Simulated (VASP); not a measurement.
# NaSe (Fm-3m) in VASP: a series of runs

Runs on NaSe. Level: r2SCAN. Tasks: single point, relaxation of cell and atoms.

Program: VASP 6.6.1. These are calculated values, not measurements. Logs are shortened: lines on timing, memory, paths and dates and some standing lists are left out, and cuts for length are marked.

## 1. The cell of the first run

The structure is cubic, space group Fm-3m (No. 225). The conventional cell has a = 5.868 Å, b = 5.868 Å, c = 5.868 Å, α = 90.00°, β = 90.00°, γ = 90.00°. Na (site symmetry m-3m) has 6 Se at 2.93 Å within 3.9 Å. Se (site symmetry m-3m) has 6 Na at 2.93 Å within 3.9 Å.

## 2. Single point, r2SCAN

The input, POSCAR:

```
NaSe
1.0
    0.0000000000      2.9339574560      2.9339574560
    2.9339574560      0.0000000000      2.9339574560
    2.9339574560      2.9339574560      0.0000000000
Na Se
1 1
Direct
    0.0000000000      0.0000000000      0.0000000000
    0.5000000000      0.5000000000      0.5000000000
```

The input, INCAR.step1:

```
  ALGO = Normal
  EDIFF = 1E-5
  ENCUT = 550
  GGA = PE
  GGA_COMPAT = F
  ISMEAR = 0
  LASPH = T
  LCHARG = F
  LREAL = F
  LWAVE = T
  NBANDS = 14
  NELM = 120
  PREC = Accurate
  SIGMA = 0.05
```

The input, INCAR.step2:

```
  ALGO = Normal
  EDIFF = 1E-6
  ENCUT = 550
  GGA_COMPAT = F
  ISIF = 2
  ISMEAR = 0
  ISTART = 1
  LASPH = T
  LCHARG = F
  LMIXTAU = T
  LREAL = F
  LWAVE = F
  METAGGA = R2SCAN
  NBANDS = 14
  NELM = 120
  PREC = Accurate
  SIGMA = 0.05
```

The input, KPOINTS:

```
k-points
0
Gamma
  7 7 7
```

Potentials or basis: VASP PAW PBE potentials, release 64 (Na_pv, Se).

Started as:

```sh
> cat potpaw_PBE.64/Na_pv/POTCAR potpaw_PBE.64/Se/POTCAR > POTCAR
> cp INCAR.step1 INCAR
> mpirun -np 1 vasp_std > vasp.out
> cp INCAR.step2 INCAR
> mpirun -np 1 vasp_std > vasp.out
```

OUTCAR:

```text
EDIFF = 1E-6
   ENCUT = 550
   ISIF = 2
   ISMEAR = 0
   ISTART = 1
   LASPH = T
   LREAL = F
   METAGGA = R2SCAN
   NELM = 120
   PREC = Accurate

 ion  position               nearest neighbor table
   1  0.000  0.000  0.000-
   2  0.500  0.500  0.500-

  LATTYP: Found a face centered cubic cell.
 ALAT       =     5.8679149120

  Lattice vectors:

 A1 = (   0.0000000000,   2.9339574560,   2.9339574560)
 A2 = (   2.9339574560,   0.0000000000,   2.9339574560)
 A3 = (   2.9339574560,   2.9339574560,   0.0000000000)

Analysis of symmetry for initial positions (statically):
=====================================================================
 Subroutine PRICEL returns:
 Original cell was already a primitive cell.

 Routine SETGRP: Setting up the symmetry group for a
 face centered cubic supercell.

 Subroutine GETGRP returns: Found 48 space group operations
 (whereof 48 operations were pure point group operations)
 out of a pool of 48 trial point group operations.

The static configuration has the point symmetry O_h .

Analysis of symmetry for dynamics (positions and initial velocities):
=====================================================================
 Subroutine PRICEL returns:
 Original cell was already a primitive cell.

 Routine SETGRP: Setting up the symmetry group for a
 face centered cubic supercell.

 Subroutine GETGRP returns: Found 48 space group operations
 (whereof 48 operations were pure point group operations)
 out of a pool of 48 trial point group operations.

The dynamic configuration has the point symmetry O_h .

 Subroutine INISYM returns: Found 48 space group operations
 (whereof 48 operations are pure point group operations),
 and found     1 'primitive' translations

----------------------------------------------------------------------------------------

                                     Primitive cell

  volume of cell :      50.5116

  direct lattice vectors                    reciprocal lattice vectors
     0.000000000  2.933957456  2.933957456    -0.170418286  0.170418286  0.170418286
     2.933957456  0.000000000  2.933957456     0.170418286 -0.170418286  0.170418286
     2.933957456  2.933957456  0.000000000     0.170418286  0.170418286 -0.170418286

  length of vectors
     4.149242426  4.149242426  4.149242426     0.295173129  0.295173129  0.295173129

  position of ions in fractional coordinates (direct lattice)
     0.000000000  0.000000000  0.000000000
     0.500000000  0.500000000  0.500000000

  ion indices of the primitive-cell ions
   primitive index   ion index
                 1           1
                 2           2

----------------------------------------------------------------------------------------

 KPOINTS: k-points

Automatic generation of k-mesh.
 Grid dimensions read from file:
 generate k-points for:    7    7    7

 Generating k-lattice:

  Cartesian coordinates                     Fractional coordinates (reciprocal lattice)
    -0.024345469  0.024345469  0.024345469     0.142857143  0.000000000  0.000000000
     0.024345469 -0.024345469  0.024345469     0.000000000  0.142857143  0.000000000
     0.024345469  0.024345469 -0.024345469     0.000000000  0.000000000  0.142857143

  Length of vectors
     0.042167590  0.042167590  0.042167590

  Shift w.r.t. Gamma in fractional coordinates (k-lattice)
     0.000000000  0.000000000  0.000000000

 Subroutine IBZKPT returns following result:
 ===========================================

 Found     20 irreducible k-points:

 Following reciprocal coordinates:
            Coordinates               Weight
  0.000000  0.000000  0.000000      1.000000
  0.142857  0.000000  0.000000      8.000000
  0.285714  0.000000  0.000000      8.000000
  0.428571  0.000000  0.000000      8.000000
  0.142857  0.142857  0.000000      6.000000
  0.285714  0.142857  0.000000     24.000000
[... 12 lines left out ...]
 -0.428571  0.428571  0.142857     24.000000
 -0.285714  0.428571  0.142857     24.000000
   k-points           NKPTS =     20   k-points in BZ     NKDIM =     20   number of bands    NBANDS=     14
   number of dos      NEDOS =    301   number of ions     NIONS =      2
   total plane-waves  NPLWV =  32768
   dimension x,y,z NGX =    32 NGY =   32 NGZ =   32
   dimension x,y,z NGXF=    64 NGYF=   64 NGZF=   64
   ions per type =               1   1
   NGX,Y,Z   is equivalent  to a cutoff of  12.82, 12.82, 12.82 a.u.
   NGXF,Y,Z  is equivalent  to a cutoff of  25.64, 25.64, 25.64 a.u.
 SYSTEM =  unknown system
   PREC   = accura    normal or accurate (medium, high low for compatibility)
   ISTART =      1    job   : 0-new  1-cont  2-samecut
   ICHARG =      0    charge: 1-file 2-atom 10-const
   ISPIN  =      1    spin polarized calculation?
   LNONCOLLINEAR =      F non collinear calculations
   LSORBIT =      F    spin-orbit coupling
   LASPH  =      T    aspherical Exc in radial PAW
   ENCUT  =  550.0 eV  40.42 Ry    6.36 a.u.   7.93  7.93  7.93*2*pi/ulx,y,z
   NELM   =    120;   NELMIN=  2; NELMDL=  0     # of ELM steps
   EDIFF  = 0.1E-05   stopping-criterion for ELM
   LREAL  =      F    real-space projection
   EDIFFG = 0.1E-04   stopping-criterion for IOM
   NSW    =      0    number of steps for IOM
   IBRION =     -1    ionic relax: 0-MD 1-quasi-New 2-CG
   NFREE  =      0    steps in history (QN), initial steepest desc. (CG)
   ISIF   =      2    stress and relaxation
   ISYM   =      2    0-nonsym 1-usesym 2-fastsym
   POTIM  = 0.5000    time-step for ionic-motion
   TEBEG  =    0.0;   TEEND  =   0.0 temperature during run
   PSTRESS=    0.0 pullay stress
   NELECT =      13.0000    total number of electrons
   NUPDOWN=      -1.0000    fix difference up-down
   EMIN   =  10.00;   EMAX   =-10.00  energy-range for DOS
   EFERMI =   0.00;   METHOD = LEGACY
   ISMEAR =     0;   SIGMA  =   0.05  broadening in eV -4-tet -1-fermi 0-gaus
   EFERMI_NEDOS =   21; number of points for ismear=-14 and -15
   IALGO  =     38    algorithm
   IMIX   =      4    mixing-type and parameters
     AMIX     =   0.40;   BMIX     =  1.00
     AMIX_MAG =   1.60;   BMIX_MAG =  1.00
  volume/ion in A,a.u.               =      25.26       170.43
  Fermi-wavevector in a.u.,A,eV,Ry     =   1.041339  1.967845 14.753980  1.084387
  Thomas-Fermi vector in A             =   2.175955
   LORBIT       =      0    0 simple, 1 ext, 2 COOP (PROOUT), +10 PAW based schemes
   METAGGA = R2SCAN    functional components
   LHFCALC =     F    Hartree Fock is set to
   AEXX    =    0.0000 exact exchange contribution
   IVDW    =     0    specifies the selected vdW correction
   LEPSILON=     F    determine dielectric tensor
   LRPA    =     F    only Hartree local field effects (RPA)
 non-spin polarized calculation
 Gauss-broadening in eV      SIGMA  =   0.05
  energy-cutoff  :      550.00
  volume of cell :       50.51
 maximum number of plane-waves:      1492
   NGX = 15   NGY = 15   NGZ = 15

 number of electron      13.0000004 magnetization

 Free energy of the ion-electron system (eV)
  ---------------------------------------------------
  ext. energy  EPLUGINS =         0.00000000
  ---------------------------------------------------
  free energy    TOTEN  =       -18.91826216 eV

  energy without entropy =      -18.91246610  energy(sigma->0) =      -18.91536413

 E-fermi :   0.0456     XC(G=0):  -8.7458

 val. band max:        0.0414791081   @ k =  -0.4286   0.1429   0.0000
 cond. band min:       0.0568147271   @ k =  -0.1429   0.1429   0.0000
 fundamental gap:      0.0153356190
 Fermi energy:         0.0455782209

 k-point     1 :       0.0000    0.0000    0.0000
  band No.  band energies     occupation
      1     -22.9032      2.00000
      2     -22.9032      2.00000
      3     -22.9032      2.00000
      4     -11.8912      2.00000
      5       0.5571      0.00000
      6       0.5571      0.00000
      7       0.5571      0.00000
      8       5.0361      0.00000
      9       9.4833      0.00000
     10       9.4833      0.00000
     11       9.4833      0.00000
     12      11.8997      0.00000
     13      11.8997      0.00000
     14      12.7038      0.00000

 k-point     2 :       0.1429    0.0000    0.0000
  band No.  band energies     occupation
      1     -22.9067      2.00000
      2     -22.9034      2.00000
      3     -22.9034      2.00000
      4     -11.7971      2.00000
      5      -0.2079      2.00000
      6       0.4675      0.00000
      7       0.4675      0.00000
      8       5.7966      0.00000
      9       9.0144      0.00000
     10       9.7633      0.00000
     11       9.7633      0.00000
     12      11.5198      0.00000
     13      11.5198      0.00000
     14      13.8770      0.00000

 k-point     3 :       0.2857    0.0000    0.0000
  band No.  band energies     occupation
      1     -22.9147      2.00000
      2     -22.9039      2.00000
      3     -22.9039      2.00000
      4     -11.5715      2.00000
      5      -1.4614      2.00000
      6       0.2802      0.00000
      7       0.2802      0.00000
      8       6.3937      0.00000
      9       9.6199      0.00000
     10       9.7521      0.00000
     11       9.7521      0.00000
     12      12.1202      0.00000
     13      12.1202      0.00000
     14      13.4732      0.00000
[... 256 lines left out ...]
 k-point    19 :      -0.4286    0.4286    0.1429
  band No.  band energies     occupation
      1     -22.9154      2.00000
      2     -22.9099      2.00000
      3     -22.9085      2.00000
      4     -11.2411      2.00000
      5      -1.8186      2.00000
      6      -0.8085      2.00000
      7      -0.5168      2.00000
      8       7.2026      0.00000
      9       7.4479      0.00000
     10      10.1616      0.00000
     11      11.9143      0.00000
     12      14.0032      0.00000
     13      15.0245      0.00000
     14      16.2623      0.00000

 k-point    20 :      -0.2857    0.4286    0.1429
  band No.  band energies     occupation
      1     -22.9134      2.00000
      2     -22.9132      2.00000
      3     -22.9081      2.00000
      4     -11.2183      2.00000
      5      -1.5021      2.00000
      6      -1.3965      2.00000
      7      -0.4869      2.00000
      8       7.5815      0.00000
      9       8.6868      0.00000
     10       9.6237      0.00000
     11      10.5728      0.00000
     12      13.8208      0.00000
     13      14.3883      0.00000
     14      16.9071      0.00000

------------------------ aborting loop because EDIFF is reached ----------------------------------------

  FORCE on cell =-STRESS in cart. coord.  units (eV):
  Direction    XX          YY          ZZ          XY          YZ          ZX
  --------------------------------------------------------------------------------------
  -------------------------------------------------------------------------------------
  Total       -0.0434924     -0.0434924     -0.0434924      0.0000000      0.0000000     -0.0000000
  in kB       -1.3795356     -1.3795356     -1.3795356      0.0000000      0.0000000     -0.0000000
  external PRESSURE =      -1.3795356 kB  Pullay stress =       0.0000000 kB

 VOLUME and BASIS-vectors are now :
 -----------------------------------------------------------------------------
  energy-cutoff  :      550.00
  volume of cell :       50.51
      direct lattice vectors                 reciprocal lattice vectors
     0.000000000  2.933957456  2.933957456    -0.170418286  0.170418286  0.170418286
     2.933957456  0.000000000  2.933957456     0.170418286 -0.170418286  0.170418286
     2.933957456  2.933957456  0.000000000     0.170418286  0.170418286 -0.170418286

 POSITION                                       TOTAL-FORCE (eV/Angst)
 -----------------------------------------------------------------------------------
      0.00000      0.00000      0.00000        -0.000000     -0.000000     -0.000000
      2.93396      2.93396      2.93396         0.000000      0.000000      0.000000
 -----------------------------------------------------------------------------------
    total drift:                                0.000000     -0.000000     -0.000000

  FREE ENERGIE OF THE ION-ELECTRON SYSTEM (eV)
  ---------------------------------------------------
  free  energy   TOTEN  =       -18.9182621580 eV

  energy  without entropy=      -18.9124660996  energy(sigma->0) =      -18.91536413
```

It took 34 s on 1 thread of Intel Xeon 6975P-C (Granite Rapids), shared host; peak memory 0.19 GiB.

Results:

| Quantity | Value |
| --- | --- |
| Free energy | -18.9183 eV |
| Pressure | -0.1 GPa |
| Band gap on the k mesh | zero (an odd number of electrons rules out a gap without spin polarisation) |

Caveat: the PAW data sets were made with another functional, which shifts forces and pressure a little.

## 3. Relaxation of cell and atoms, r2SCAN

This run uses another cell than the first one, of 26.87 Å³/atom.

The input, POSCAR:

```
NaSe
1.0
    0.0000000000      2.9950000000      2.9950000000
    2.9950000000      0.0000000000      2.9950000000
    2.9950000000      2.9950000000      0.0000000000
Na Se
1 1
Direct
    0.0000000000      0.0000000000      0.0000000000
    0.5000000000      0.5000000000      0.5000000000
```

The input, INCAR.step1:

```
ALGO = Normal
EDIFF = 1E-5
EDIFFG = -0.005
ENCUT = 550
GGA = PE
GGA_COMPAT = F
IBRION = 2
ISIF = 3
ISMEAR = 0
LASPH = T
LCHARG = F
LREAL = F
LWAVE = T
NELM = 120
NELMIN = 4
NSW = 100
PREC = Accurate
SIGMA = 0.05
```

The input, INCAR.step2:

```
ALGO = Normal
EDIFF = 1E-7
EDIFFG = -0.02
ENCUT = 550
GGA_COMPAT = F
IBRION = 2
ISIF = 3
ISMEAR = 0
ISTART = 1
LASPH = T
LCHARG = F
LMIXTAU = T
LREAL = F
LWAVE = F
METAGGA = R2SCAN
NELM = 120
NELMIN = 4
NSW = 80
PREC = Accurate
SIGMA = 0.05
```

KPOINTS is that of step 2.

Potentials or basis: VASP PAW PBE potentials, release 64 (Na_pv, Se).

Started as:

```sh
> cat potpaw_PBE.64/Na_pv/POTCAR potpaw_PBE.64/Se/POTCAR > POTCAR
> cp INCAR.step1 INCAR
> mpirun -np 1 vasp_std > vasp.out
> cp INCAR.step2 INCAR
> mpirun -np 1 vasp_std > vasp.out
```

It took 2 min on 1 thread of Intel Xeon 6975P-C (Granite Rapids), shared host; peak memory 0.2 GiB.

It converged, with:

| Property | Result |
| --- | --- |
| Free energy | -18.9189 eV |
| Relaxed volume | 25.13 Å³/atom |
| Relaxed cell | a = 4.142 Å, b = 4.142 Å, c = 4.142 Å, α = 60.00°, β = 60.00°, γ = 60.00° |
| Space group after relaxing (to 0.1 Å) | Fm-3m (No. 225) |
| Energy gained by relaxing | 8.9 meV/atom |
| Ionic steps | 5 |
| Pressure after relaxing | 0.0 GPa |
| Band gap on the k mesh | zero (an odd number of electrons rules out a gap without spin polarisation) |

Step by step:
```tsv
step	energy change (eV)	largest force (eV/Å)	pressure (GPa)	volume (Å³)
1	0.0000	0.0000	-1.49	53.73
2	-0.0137	0.0000	-0.69	51.81
3	-0.0170	0.0000	-0.30	50.85
4	-0.0158	0.0000	0.69	48.97
5	-0.0179	0.0000	-0.04	50.26
```

Final structure:
```xyz
2
Lattice="0.0000 2.9291 2.9291 2.9291 0.0000 2.9291 2.9291 2.9291 0.0000" Properties=species:S:1:pos:R:3 pbc="T T T"
Na    0.0000    0.0000    0.0000
Se    2.9291    2.9291    2.9291
```

Levels at points of the mesh, in eV from the Fermi level:
```csv
k point,band 3,band 4,band 5,band 6,band 7,band 8,band 9,band 10
"(0.00, 0.00, 0.00)",-22.94,-11.95,0.52,0.52,0.52,5.02,9.44,9.44
```

Caveat: the PAW data sets were made with another functional, which shifts forces and pressure a little.
